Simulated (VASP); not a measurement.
# MgGeAs2 in VASP 6.6.1, single-point calculation

INCAR

```
PREC = Accurate
EDIFF = 1E-7
ENCUT = 520
LREAL = .FALSE.
LCHARG = .FALSE.
NSW = 0
IBRION = -1
NELM = 120
LASPH = .TRUE.
SIGMA = 0.2
MAGMOM = 3 3 -3 3
ISPIN = 2
ISMEAR = -4
NBANDS = 21
ISIF = 2
GGA = PE
LWAVE = .FALSE.
```

KPOINTS

```
KPOINTS created by Atomic Simulation Environment
0
Gamma
6 6 4
0 0 0
```

POSCAR

```
Mg As Ge
 1.0000000000000000
     3.8998254263000001    0.0000000000000000    0.0000000000000000
     0.0000000000000000    3.8998254263000001    0.0000000000000000
     0.0000000000000000    0.0000000000000000    6.0778999268999998
 Mg  As  Ge
   1   2   1
Cartesian
 -0.0000000000000000  0.0000000000000000  0.0000000000000000
  0.0000000000000000  1.9499127131500000  1.6083879699931238
  1.9499127131500000  0.0000000000000000  4.4695119569068762
  1.9499127131500000  1.9499127131500000  3.0389499634499999
```

The recommended PBE PAW datasets give the neutral cell 26 valence electrons.

Command

```
mpirun -np 1 vasp_std
```

Task: Predict the outcome of this run.

Result: It converged. Results: pressure 6.5 GPa; largest force 0.19 eV/Å; magnetic moment of the cell 0.00 μB.

OSZICAR

```
N       E                     dE             d eps       ncg     rms          rms(c)
DAV:   1     0.187386312340E+03    0.18739E+03   -0.12040E+04  4854   0.193E+03
DAV:   2     0.161440471134E+02   -0.17124E+03   -0.16381E+03  4394   0.517E+02
DAV:   3    -0.857113743581E+01   -0.24715E+02   -0.24499E+02  5020   0.114E+02
DAV:   4    -0.955115962207E+01   -0.98002E+00   -0.97889E+00  4799   0.246E+01
DAV:   5    -0.957051753008E+01   -0.19358E-01   -0.19357E-01  4940   0.395E+00    0.215E+01
DAV:   6    -0.149060204362E+02   -0.53355E+01   -0.76881E+00  4862   0.185E+01    0.861E+00
DAV:   7    -0.159199493478E+02   -0.10139E+01   -0.11825E+00  5025   0.891E+00    0.232E+00
DAV:   8    -0.160047889630E+02   -0.84840E-01   -0.30505E-01  4780   0.257E+00    0.103E+00
DAV:   9    -0.160075521723E+02   -0.27632E-02   -0.39001E-02  4705   0.114E+00    0.519E-01
DAV:  10    -0.160091550611E+02   -0.16029E-02   -0.46996E-03  4645   0.480E-01    0.180E-01
DAV:  11    -0.160098012787E+02   -0.64622E-03   -0.11325E-03  4588   0.216E-01    0.704E-02
DAV:  12    -0.160099265093E+02   -0.12523E-03   -0.12719E-04  4838   0.929E-02    0.421E-02
DAV:  13    -0.160099985111E+02   -0.72002E-04   -0.62839E-05  4509   0.519E-02    0.182E-02
DAV:  14    -0.160100152825E+02   -0.16771E-04   -0.18850E-05  4659   0.255E-02    0.558E-03
DAV:  15    -0.160100173000E+02   -0.20175E-05   -0.28902E-06  4700   0.121E-02    0.246E-03
DAV:  16    -0.160100176294E+02   -0.32935E-06   -0.64210E-07  4683   0.466E-03    0.116E-03
DAV:  17    -0.160100176894E+02   -0.60036E-07   -0.10728E-07  3852   0.205E-03
   1 F= -.16010018E+02 E0= -.16010018E+02  d E =0.000000E+00  mag=     0.0000
```

On sound settings PBE gives a gap of -0.09 eV on its mesh and a pressure of 6.5 GPa for the intended cell.

Timing: the VASP run behind this (4 atoms in its input) took 85 s of wall time on one MPI rank of Intel Xeon 6975P-C. The host was shared, so the time is rough.
